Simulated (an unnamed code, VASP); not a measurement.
**Mo (Mo(100)): VASP beside the unnamed code**

Wanted: the spread between two codes on one cell, functional and k mesh.

Calculated with the unnamed code; plane waves, with VASP 6.6.1 beside it; single point at PBE, single point at PBEsol and single point at PBE, spin-orbit coupling.

## 1. The structure

The cell holds 7 atoms: 7 Mo. Its edges and angles: a = 3.150 Å, b = 3.150 Å, c = 27.450 Å, α = 90.0°, β = 90.0°, γ = 90.0°. Vacuum lies along c.

As a file:

```cif
data_structure
_symmetry_space_group_name_H-M 'P 1'
_symmetry_Int_Tables_number 1
_cell_length_a 3.1500
_cell_length_b 3.1500
_cell_length_c 27.4500
_cell_angle_alpha 90.000
_cell_angle_beta 90.000
_cell_angle_gamma 90.000
_cell_volume 272.37
loop_
_atom_site_label
_atom_site_type_symbol
_atom_site_fract_x
_atom_site_fract_y
_atom_site_fract_z
_atom_site_occupancy
Mo1 Mo 0.00000 0.00000 0.32787 1
Mo2 Mo 0.50000 0.50000 0.38525 1
Mo3 Mo 0.00000 0.00000 0.44262 1
Mo4 Mo 0.50000 0.50000 0.50000 1
Mo5 Mo 0.00000 0.00000 0.55738 1
Mo6 Mo 0.50000 0.50000 0.61475 1
Mo7 Mo 0.00000 0.00000 0.67213 1
```

## 2. The unnamed code: single point, PBE

The unnamed code runs on its default PAW (the set named soft_2) files.

A single point gives forces, pressure and levels at one fixed geometry, so differences don't come from the geometry; what else differs is listed under the comparison.

Contents of input.yaml:

```yaml
crystal:
  lattice:
    - [3.15, 0.0, 0.0]
    - [0.0, 3.15, 0.0]
    - [0.0, 0.0, 27.45]
  atoms:
    - { symbol: Mo, position: [0.0, 0.0, 0.3278688525] }
    - { symbol: Mo, position: [0.5, 0.5, 0.3852459016] }
    - { symbol: Mo, position: [0.0, 0.0, 0.4426229508] }
    - { symbol: Mo, position: [0.5, 0.5, 0.5] }
    - { symbol: Mo, position: [0.0, 0.0, 0.5573770492] }
    - { symbol: Mo, position: [0.5, 0.5, 0.6147540984] }
    - { symbol: Mo, position: [0.0, 0.0, 0.6721311475] }
hamiltonian:
  xc: pbe
  pseudopotentials: { kind: paw }
kpoints:
  mp_grid: { grid: [3, 3, 1] }
scf:
  occupations: { method: methfessel_paxton, width: 0.1 }
  n_extra_bands: 5
efield:
  axis: 3
  dipole_correction: true
  ramp_width: 0.04
output:
  forces: true
  eigenvalues: true
```

Command:

```bash
$ dft run input.yaml --threads 4 --pin off --max-ram 9216MiB --backend cpu --events-out ev --progress --plain --runs-dir out
```

Numbers of over 12 decimals in the logs are rounded to 6 here.

Output:

```text
scf.n_extra_bands = 5 over 49 filled bands (N_el = 98.0): the run solves 54 bands
Engine: dft, x86_64-unknown-linux-gnu
Pseudopotentials: kind: paw
Pseudopotential: Mo, paw, valence charge 14, recommended cutoff 420 eV (normal), Mo.paw
Functional definition: PBE
  parameter kappa = 0.804
  parameter beta = 0.066725
  exchange = pbe_x(kappa = kappa, mu = beta*pi^2/3)
  correlation = pbe_c(beta = beta)
Crystal: 7 atoms, lattice volume = 272.373 Å³
Basis set: ecut = 420 eV, 5379 PW (Γ), exchange–correlation on 48×48×384 points (8 copies of the dense FFT grid, shifted against one another)
Bands: 54, of which v1, the nominal top of the filled ones, is band 49 counted from 1 (48 counted from 0)
Symmetry: 8 space group operations
k-points: 3 of 9
Non-local potential: Mo, projectors of the file, l = 0: 3, l = 1: 2, l = 2: 2, l = 3: 1
PAW form: soft (Blöchl's): semilocal exchange-correlation on the pseudo side does not see the compensation charge
PAW one-centre angular grid: Mo, 590 points (default); XC on 64 Gauss nodes
Initial density: superposition of atomic densities (neutral atoms: chi_scale 0, normalization atom), corrected by the library's trained network
Initial wavefunctions: pseudopotential atomic-orbital guess
Functional: x = pbe(κ = 0.804, μ = 0.219515), c = pbe(β = 0.066725)
SCF iter   1: F=—  HF=-34686.938276 eV  |F-HF|=—  |Δ(HF+E_count)|=         —  Δρ=8.14e-3  dr2=3.23e-1  ethr=1.77e-3  p=0.000 e·Å  D=2.81e-13 V/Å  ΔV_dip=-0.00 eV  dr2_dipole=6.06e-7  V_vac-E_F(+/−)=3.82/3.82 eV  ⟨swp⟩=8.0  Hψ=772  notcnv=0
efield: sawtooth ramp at fractional position 0.9800 (placed from the atoms, in the widest stretch of the axis that holds none; the zero of the levels goes with the place), width 0.0400; the density the first Hamiltonian is built on has a dipole p = 0.000 e·Å; the dipole correction subtracts the counter field D = 2.81e-13 V/Å, which shifts the + side's vacuum level by -0.00 eV against the − side's; the planar-averaged density in the ramp window peaks in size at 7.0e-6 e/Å³
preconditioner: auto → LDOS  [insulator: Δε(μ)=0.285 eV  Ē_g=3.132 eV  σ=0.100 eV  W_gap=0.52  n_scr=64 (ndim 8)  ℏωp=14.6 eV  f_vac=0.527  D(μ)=27.47/eV (n_scr^D=336)  ε∞_Penn≈22.7  β→1.0]
SCF iter   2: F=—  HF=-34686.869710 eV  |F-HF|=—  |Δ(HF+E_count)|=   6.86e-2  S|Δr|=    0.00e0  Δρ=3.52e-3  dr2=4.29e-2  ethr=3.30e-4  p=-0.000 e·Å  D=-1.38e-5 V/Å  ΔV_dip=0.00 eV  dr2_dipole=1.21e-7  V_vac-E_F(+/−)=4.24/4.24 eV  ⟨swp⟩=2.0  Hψ=260  notcnv=0
SCF iter   3: F=—  HF=-34686.881259 eV  |F-HF|=—  |Δ(HF+E_count)|=   1.15e-2  S|Δr|=    0.00e0  Δρ=2.60e-3  dr2=6.00e-2  ethr=4.38e-5  p=0.000 e·Å  D=1.21e-6 V/Å  ΔV_dip=-0.00 eV  dr2_dipole=3.26e-7  V_vac-E_F(+/−)=4.38/4.38 eV  ⟨swp⟩=2.3  Hψ=243  notcnv=0
SCF iter   4: F=—  HF=-34686.881674 eV  |F-HF|=—  |Δ(HF+E_count)|=   4.15e-4  S|Δr|=    0.00e0  Δρ=1.24e-3  dr2=1.64e-2  ethr=4.38e-5  p=-0.000 e·Å  D=-3.56e-6 V/Å  ΔV_dip=0.00 eV  dr2_dipole=1.04e-8  V_vac-E_F(+/−)=4.45/4.45 eV  ⟨swp⟩=2.0  Hψ=189  notcnv=0
SCF iter   5: F=—  HF=-34686.886979 eV  |F-HF|=—  |Δ(HF+E_count)|=   5.30e-3  S|Δr|=    0.00e0  Δρ=6.33e-4  dr2=2.33e-3  ethr=1.67e-5  p=-0.000 e·Å  D=-3.65e-6 V/Å  ΔV_dip=0.00 eV  dr2_dipole=3.99e-9  V_vac-E_F(+/−)=4.50/4.50 eV  ⟨swp⟩=2.0  Hψ=204  notcnv=0
SCF iter   6: F=—  HF=-34686.887496 eV  |F-HF|=—  |Δ(HF+E_count)|=   5.18e-4  S|Δr|=    0.00e0  Δρ=2.69e-4  dr2=2.06e-4  ethr=2.37e-6  p=-0.000 e·Å  D=-2.49e-6 V/Å  ΔV_dip=0.00 eV  dr2_dipole=1.94e-9  V_vac-E_F(+/−)=4.53/4.53 eV  ⟨swp⟩=2.3  Hψ=230  notcnv=0
SCF iter   7: F=—  HF=-34686.887632 eV  |F-HF|=—  |Δ(HF+E_count)|=   1.36e-4  S|Δr|=    0.00e0  Δρ=1.50e-4  dr2=5.16e-5  ethr=2.10e-7  p=-0.000 e·Å  D=-1.71e-6 V/Å  ΔV_dip=0.00 eV  dr2_dipole=1.11e-11  V_vac-E_F(+/−)=4.52/4.52 eV  ⟨swp⟩=2.7  Hψ=254  notcnv=0
SCF iter   8: F=—  HF=-34686.888108 eV  |F-HF|=—  |Δ(HF+E_count)|=   4.76e-4  S|Δr|=    0.00e0  Δρ=1.11e-4  dr2=1.97e-5  ethr=5.26e-8  p=-0.000 e·Å  D=-9.10e-7 V/Å  ΔV_dip=0.00 eV  dr2_dipole=2.90e-11  V_vac-E_F(+/−)=4.53/4.53 eV  ⟨swp⟩=2.0  Hψ=216  notcnv=0
SCF iter   9: F=—  HF=-34686.888163 eV  |F-HF|=—  |Δ(HF+E_count)|=   5.55e-5  S|Δr|=    0.00e0  Δρ=6.08e-5  dr2=1.09e-5  ethr=2.01e-8  p=-0.000 e·Å  D=-3.92e-7 V/Å  ΔV_dip=0.00 eV  dr2_dipole=1.88e-12  V_vac-E_F(+/−)=4.52/4.52 eV  ⟨swp⟩=2.3  Hψ=222  notcnv=0
SCF iter  10: F=—  HF=-34686.888181 eV  |F-HF|=—  |Δ(HF+E_count)|=   1.78e-5  S|Δr|=    0.00e0  Δρ=2.22e-5  dr2=1.02e-6  ethr=1.12e-8  p=0.000 e·Å  D=1.53e-7 V/Å  ΔV_dip=-0.00 eV  dr2_dipole=4.16e-11  V_vac-E_F(+/−)=4.52/4.52 eV  ⟨swp⟩=2.3  Hψ=240  notcnv=0
SCF iter  11: F=—  HF=-34686.888183 eV  |F-HF|=—  |Δ(HF+E_count)|=   2.43e-6  S|Δr|=    0.00e0  Δρ=8.54e-6  dr2=1.54e-7  ethr=1.04e-9  p=0.000 e·Å  D=1.94e-7 V/Å  ΔV_dip=-0.00 eV  dr2_dipole=9.16e-12  V_vac-E_F(+/−)=4.52/4.52 eV  ⟨swp⟩=2.7  Hψ=269  notcnv=0
SCF iter  12: F=—  HF=-34686.888183 eV  |F-HF|=—  |Δ(HF+E_count)|=   1.96e-7  S|Δr|=    0.00e0  Δρ=4.85e-6  dr2=1.15e-7  ethr=1.02e-10  p=0.000 e·Å  D=1.47e-7 V/Å  ΔV_dip=-0.00 eV  dr2_dipole=9.56e-12  V_vac-E_F(+/−)=4.52/4.52 eV  ⟨swp⟩=6.3  Hψ=673  notcnv=0
SCF iter  13: F=-34686.888184 eV  HF=-34686.888184 eV  |F-HF|=1.40e-7  |Δ(HF+E_count)|=   1.88e-7  S|Δr|=    0.00e0  Δρ=2.58e-6  dr2=2.00e-8  ethr=1.02e-10  p=0.000 e·Å  D=5.42e-8 V/Å  ΔV_dip=-0.00 eV  dr2_dipole=1.48e-11  V_vac-E_F(+/−)=4.52/4.52 eV  ⟨swp⟩=5.0  Hψ=552  notcnv=0
SCF 1 converged in 13 iterations: F = -34686.888184 eV  dr2 = 2.00e-8
  greatest PAW one-centre occupation: 0.998 electrons in one spin orbital (limit 2), on the Mo atom at site 1 (counted from 0), in its partial waves of l = 0
SCF converged after 13 iterations
Stability not checked: this state was not tested for a lower state beside it, because cold or Methfessel-Paxton smearing, or corrected tetrahedra, fill the levels in a way that the test cannot read (fill_not_monotonic; see scf.lower_state_search)
Free energy (F): -34686.888184 eV
Harris-Foulkes:  -34686.888184 eV  (|F-HF|=1.40e-7)
Internal energy: -34686.856215 eV  (E = F + TS)
E sigma→0 (E₀):  -34686.880192 eV
Entropy (-TS):   -0.031969 eV (-4.567 meV/atom)
Fermi energy:    5.910462 eV
Dipole field:    D = 0.000004 V/Å  (p = 0.000007 e·Å, saw-weighted, corrected)
Work function:   Φ+ = 4.5242 eV   Φ− = 4.5243 eV
Levels:          The Fermi level and band energies are counted from a zero that moves with the ramp; work functions are not
--- Per-component energies (eV) ---
  E_band       = -1865.110383
  E_kinetic    = 3075.664602
  E_local      = -149620.002298  (includes V_loc(G=0)·N_el)
  E_nonlocal   = 1001.669760
  E_hartree    = 73139.400322
  E_xc         = -1277.447936
  E_vxc        = -1593.544497  (∫ρ·V_xc dr)
  E_paw        = -22408.967140  (= ΣΔE_a)
  E_vpaw       = -1007.682686  (= ΣTr[D̂ρ^β])
  E_aug_tail   = 0.000296  (compensation charges beyond the density's cutoff)
  E_efield     = 0.000000  (sawtooth field / dipole correction)
  E_vefield    = 0.000000  (∫n·V_field dr)
  E_ewald      = 61402.826179
  E_smearing   = -0.031969  (= −TS)
  E_closure    = -0.000000  (closes the sum)
  Σ components = -34686.888184   (vs F -34686.888184, Δ=0.00e0)
--- Forces (eV/Å), atoms counted from 1 ---
  atom   1  Mo     0.00000000     0.00000000     1.58981425
  atom   2  Mo    -0.00000000     0.00000000    -1.31233182
  atom   3  Mo     0.00000000     0.00000000    -0.07067850
  atom   4  Mo     0.00000000     0.00000000    -0.00000034
  atom   5  Mo    -0.00000000     0.00000000     0.07067833
  atom   6  Mo    -0.00000000     0.00000000     1.31232929
  atom   7  Mo     0.00000000     0.00000000    -1.58981379
  max |Σ_I F_I| component: 2.57e-6 eV/Å
--- Band table (eV) ---
  k-point 0: bands = [... 45 lower, 4.9808, 4.9808, 5.1880, 5.5853, 5.5853, 5.8343, 5.8353, 6.0102, ... 1 higher]
  k-point 1: bands = [... 45 lower, 4.8845, 5.0293, 5.2256, 5.4774, 5.9414, 5.9572, 6.3001, 6.3599, ... 1 higher]
  k-point 2: bands = [... 45 lower, 4.2466, 4.3044, 5.9155, 5.9191, 5.9945, 6.0857, 6.8264, 6.9731, ... 1 higher]
```

Run time: 1.4 s. Hardware: 4 threads of AMD EPYC 9R14 (Zen 4), shared host; peak memory 0.65 GiB; 4.9 s of CPU time.

The column dr2 measures how far the density is from self-consistency, as an energy; F and HF (Harris–Foulkes) agree once it is small.

## 3. VASP: single point, PBE

The same cell, functional, mesh and smearing now go to VASP, with its own data sets and cutoff.

Lines of VASP's logs that name or quote its potential files are left out.

Contents of INCAR:

```
SYSTEM = Mo
PREC = Normal
ENCUT = 350
EDIFF = 1E-06
NELM = 120
ISMEAR = 1
SIGMA = 0.1
LREAL = .FALSE.
ALGO = Normal
GGA = PE
NBANDS = 28
LORBIT = 11
LWAVE = .FALSE.
LCHARG = .FALSE.
NCORE = 4
IDIPOL = 3
LDIPOL = .TRUE.
DIPOL = 0.5 0.5 0.5
LVHAR = .TRUE.
LVACPOTAV = .TRUE.
```

Contents of POSCAR:

```
Mo
1.0
    3.1500000000      0.0000000000      0.0000000000
    0.0000000000      3.1500000000      0.0000000000
    0.0000000000      0.0000000000     27.4500000000
Mo
7
Direct
    0.0000000000      0.0000000000      0.3278688525
    0.5000000000      0.5000000000      0.3852459016
    0.0000000000      0.0000000000      0.4426229508
    0.5000000000      0.5000000000      0.5000000000
    0.0000000000      0.0000000000      0.5573770492
    0.5000000000      0.5000000000      0.6147540984
    0.0000000000      0.0000000000      0.6721311475
```

Contents of KPOINTS:

```
Automatic mesh
0
Gamma
3 3 1
0 0 0
```

PAW data sets: Mo (PBE family, release 64).

Command:

```bash
$ mpirun -np 4 vasp_std
```

Output:

```text
[banner, memory and clock lines left out]
running    4 mpi-ranks, on    1 nodes
 distrk:  each k-point on    4 cores,    1 groups
 distr:  one band on    4 cores,    1 groups

 POSCAR found type information on POSCAR Mo
 POSCAR found :  1 types and       7 ions
 LDA part: xc-table for (Slater+PW92), standard interpolation
 POSCAR, INCAR and KPOINTS ok, starting setup
 FFT: planning ... GRIDC
 FFT: planning ... GRID_SOFT
 FFT: planning ... GRID
 WAVECAR not read
 entering main loop
       N       E                     dE             d eps       ncg     rms          rms(c)
DAV:   1     0.172797040956E+03    0.17280E+03   -0.12967E+04   168   0.872E+02
DAV:   2    -0.535273087424E+02   -0.22632E+03   -0.21544E+03   208   0.211E+02
DAV:   3    -0.774253691281E+02   -0.23898E+02   -0.22563E+02   244   0.641E+01
DAV:   4    -0.792109870666E+02   -0.17856E+01   -0.16572E+01   264   0.163E+01
DAV:   5    -0.793017062250E+02   -0.90719E-01   -0.84193E-01   280   0.340E+00    0.337E+01
DAV:   6    -0.106835982221E+03   -0.27534E+02   -0.25874E+02   308   0.493E+01    0.349E+01
DAV:   7    -0.791295956442E+02    0.27706E+02   -0.35583E+02   288   0.634E+01    0.179E+01
DAV:   8    -0.721709697064E+02    0.69586E+01   -0.10012E+02   296   0.355E+01    0.899E+00
DAV:   9    -0.715105274177E+02    0.66044E+00   -0.14605E+01   280   0.158E+01    0.501E+00
DAV:  10    -0.715008449105E+02    0.96825E-02   -0.79972E-01   272   0.407E+00    0.454E+00
DAV:  11    -0.715118852824E+02   -0.11040E-01   -0.55729E-02   288   0.932E-01    0.468E+00
DAV:  12    -0.714582090777E+02    0.53676E-01   -0.35238E-01   288   0.234E+00    0.348E+00
DAV:  13    -0.713886216945E+02    0.69587E-01   -0.18551E-01   216   0.192E+00    0.196E+00
DAV:  14    -0.713519193036E+02    0.36702E-01   -0.70437E-02   288   0.114E+00    0.114E+00
[...]
DAV:  20    -0.713376719189E+02   -0.16478E-04   -0.51823E-05   296   0.270E-02    0.765E-03
DAV:  21    -0.713377052414E+02   -0.33322E-04   -0.14013E-05   248   0.143E-02    0.959E-03
DAV:  22    -0.713377334032E+02   -0.28162E-04   -0.10862E-05   224   0.115E-02    0.461E-03
DAV:  23    -0.713377445330E+02   -0.11130E-04   -0.24303E-06   136   0.620E-03    0.391E-03
DAV:  24    -0.713377491295E+02   -0.45966E-05   -0.10814E-06   128   0.373E-03    0.206E-03
DAV:  25    -0.713377505779E+02   -0.14484E-05   -0.42151E-07   128   0.374E-03    0.720E-04
DAV:  26    -0.713377522697E+02   -0.16918E-05   -0.41294E-07   128   0.244E-03    0.824E-04
DAV:  27    -0.713377528370E+02   -0.56722E-06   -0.13268E-07   120   0.228E-03
|                                                                             |
|           W    W    AA    RRRRR   N    N  II  N    N   GGGG   !!!           |
|           W    W   A  A   R    R  NN   N  II  NN   N  G    G  !!!           |
|           W    W  A    A  R    R  N N  N  II  N N  N  G       !!!           |
|           W WW W  AAAAAA  RRRRR   N  N N  II  N  N N  G  GGG   !            |
|           WW  WW  A    A  R   R   N   NN  II  N   NN  G    G                |
|           W    W  A    A  R    R  N    N  II  N    N   GGGG   !!!           |
|                                                                             |
|     Did not find any points to average over, which means that no vacuum     |
|     field-free region was found. Please increase the size of  your cell     |
|     in the dimension of the dipole correction to obtain accurate            |
|     workfunction values.                                                    |
|                                                                             |

   1 F= -.71337753E+02 E0= -.71327446E+02  d E =-.309200E-01
```

Parts of OUTCAR (step 3):

```text
ion  position               nearest neighbor table
   1  0.000  0.000  0.328-   2 2.73   2 2.73   2 2.73   2 2.73   3 3.15
   2  0.500  0.500  0.385-   1 2.73   1 2.73   1 2.73   1 2.73   3 2.73   3 2.73   3 2.73   3 2.73
                             4 3.15
   3  0.000  0.000  0.443-   2 2.73   4 2.73   2 2.73   4 2.73   2 2.73   4 2.73   2 2.73   4 2.73
                             1 3.15   5 3.15
   4  0.500  0.500  0.500-   3 2.73   5 2.73   3 2.73   5 2.73   3 2.73   5 2.73   3 2.73   5 2.73
                             2 3.15   6 3.15
   5  0.000  0.000  0.557-   4 2.73   6 2.73   4 2.73   6 2.73   4 2.73   6 2.73   4 2.73   6 2.73
                             7 3.15   3 3.15
   6  0.500  0.500  0.615-   7 2.73   7 2.73   7 2.73   7 2.73   5 2.73   5 2.73   5 2.73   5 2.73
                             4 3.15
   7  0.000  0.000  0.672-   6 2.73   6 2.73   6 2.73   6 2.73   5 3.15

  LATTYP: Found a simple tetragonal cell.
 ALAT       =     3.1500000000
 C/A-ratio  =     8.7142857143

 Subroutine GETGRP returns: Found 16 space group operations
 (whereof 16 operations were pure point group operations)

The static configuration has the point symmetry D_4h.

 Found      3 irreducible k-points:

   k-points           NKPTS =      3   k-points in BZ     NKDIM =      3   number of bands    NBANDS=     28

   dimension x,y,z NGX =    14 NGY =   14 NGZ =  126
   dimension x,y,z NGXF=    28 NGYF=   28 NGZF=  252

   ENCUT  =  350.0 eV  25.72 Ry    5.07 a.u.   4.81  4.81 41.87*2*pi/ulx,y,z

   NELECT =      42.0000    total number of electrons

 k-points in reciprocal lattice and weights: Automatic mesh
   0.00000000  0.00000000  0.00000000       0.111
   0.33333333  0.00000000  0.00000000       0.444
   0.33333333  0.33333333  0.00000000       0.444

 dipolmoment           0.000000      0.000000     -0.000000 electrons x Angstroem

 average (electrostatic) potential at core
       1 -43.5149       2 -43.4892       3 -43.5716       4 -43.4302       5 -43.5716
       6 -43.4892       7 -43.5149

 E-fermi :   0.1559

 k-point     1 :       0.0000    0.0000    0.0000
  band No.  band energies     occupation
    ...
     20      -0.5779      2.00000
     21      -0.1705      2.00004
     22      -0.1705      2.00004
     23       0.0768      1.97538
     24       0.0775      1.97141
     25       0.2579     -0.05420
     26       0.3584     -0.01473
     27       0.8338     -0.00000
     28       0.8338     -0.00000

 k-point     2 :       0.3333    0.0000    0.0000
  band No.  band energies     occupation
    ...
     17      -1.0119      2.00000
     18      -0.8692      2.00000
     19      -0.7252      2.00000
     20      -0.5232      2.00000
     21      -0.2814      2.00000
     22       0.1897      0.46289
     23       0.2021      0.30282
     24       0.5569     -0.00000
     25       0.6200     -0.00000
     26       0.6436     -0.00000
    ...

 k-point     3 :       0.3333    0.3333    0.0000
  band No.  band energies     occupation
    ...
     17      -1.8070      2.00000
     18      -1.5288      2.00000
     19      -1.4667      2.00000
     20       0.1596      0.93689
     21       0.1630      0.87952
     22       0.2472     -0.02716
     23       0.3419     -0.02445
     24       1.0735     -0.00000
     25       1.1955     -0.00000
     26       1.3811     -0.00000
    ...

  Total       -4.5635016     -4.5635016     -8.3852440      0.0000000      0.0000000     -0.0000000
  in kB      -26.8438825    -26.8438825    -49.3245158      0.0000000      0.0000000     -0.0000000
  external PRESSURE =     -34.3374270 kB  Pullay stress =       0.0000000 kB

  energy-cutoff  :      350.00
  volume of cell :      272.37
      direct lattice vectors                 reciprocal lattice vectors
     3.150000000  0.000000000  0.000000000     0.317460317  0.000000000  0.000000000
     0.000000000  3.150000000  0.000000000     0.000000000  0.317460317  0.000000000
     0.000000000  0.000000000 27.450000000     0.000000000  0.000000000  0.036429872

 POSITION                                       TOTAL-FORCE (eV/Angst)
 -----------------------------------------------------------------------------------
      0.00000      0.00000      9.00000         0.000000     -0.000000      1.777017
      1.57500      1.57500     10.57500         0.000000      0.000000     -1.372721
      0.00000      0.00000     12.15000        -0.000000      0.000000     -0.036677
      1.57500      1.57500     13.72500        -0.000000     -0.000000     -0.000000
      0.00000      0.00000     15.30000         0.000000     -0.000000      0.036677
      1.57500      1.57500     16.87500        -0.000000      0.000000      1.372721
      0.00000      0.00000     18.45000        -0.000000     -0.000000     -1.777017
 -----------------------------------------------------------------------------------
    total drift:                                0.000000      0.000000      0.000000

  FREE ENERGIE OF THE ION-ELECTRON SYSTEM (eV)
  ---------------------------------------------------
  free  energy   TOTEN  =       -71.3377528370 eV

  energy  without entropy=      -71.3068328797  energy(sigma->0) =      -71.32744618

 vacuum level on the upper side and lower side of the slab         4.696         4.696

 total charge
# of ion       s       p       d       tot
------------------------------------------
    1        0.437   0.328   4.165   4.931
    2        0.525   0.549   4.293   5.368
    3        0.523   0.567   4.290   5.380
    4        0.524   0.571   4.309   5.404
    5        0.523   0.567   4.290   5.380
    6        0.525   0.549   4.293   5.368
    7        0.437   0.328   4.165   4.931
--------------------------------------------------
tot          3.494   3.461  29.806  36.761
```

The data set Mo keeps the semicore shell frozen, which is cheaper and a little less accurate.

## 4. Side by side

Known differences besides the PAW data sets themselves: the data sets hold 98 valence electrons in the unnamed code (default PAW (the set named soft_2) files) and 42 in VASP; the cutoff is 420 eV in the unnamed code and 350 eV in VASP (PREC = Normal); VASP leaves aspherical gradient terms in its spheres out (LASPH is not set), the unnamed code keeps them. Total energies have different zeros and are not compared.

Both answers:

```
                                   quantity  unnamed  VASP  difference
 work function, lower of the two faces (eV)    4.52  4.54       -0.02
work function, higher of the two faces (eV)    4.52  4.54       -0.02
```

Forces (eV/Å; atoms numbered as in POSCAR):

```
atom       unnamed x, y, z          VASP x, y, z
 Mo1   0.000, 0.000, 1.590   0.000, 0.000, 1.777
 Mo2  0.000, 0.000, -1.312  0.000, 0.000, -1.373
 Mo3  0.000, 0.000, -0.071  0.000, 0.000, -0.037
 Mo4   0.000, 0.000, 0.000   0.000, 0.000, 0.000
 Mo5   0.000, 0.000, 0.071   0.000, 0.000, 0.037
 Mo6   0.000, 0.000, 1.312   0.000, 0.000, 1.373
 Mo7  0.000, 0.000, -1.590  0.000, 0.000, -1.777
```

The forces differ by 62 meV/Å r.m.s., which is 8.9 % of the r.m.s. force of 0.69 eV/Å (both taken over all components).

(Part 1 of 2 ends here.)

[Lines on the potential files, build, host, timing and source positions are cut from VASP's logs without a mark.]

[Logs are printed without paths, hosts, clocks, repeated set-up lines and the standing remarks that a program may print on its own settings, such as how far it seeks lower states.]

[Hosts, paths, dates, database ids (printed as entryN), source tags and the programs' standing remarks are cut or masked in the printed files.]
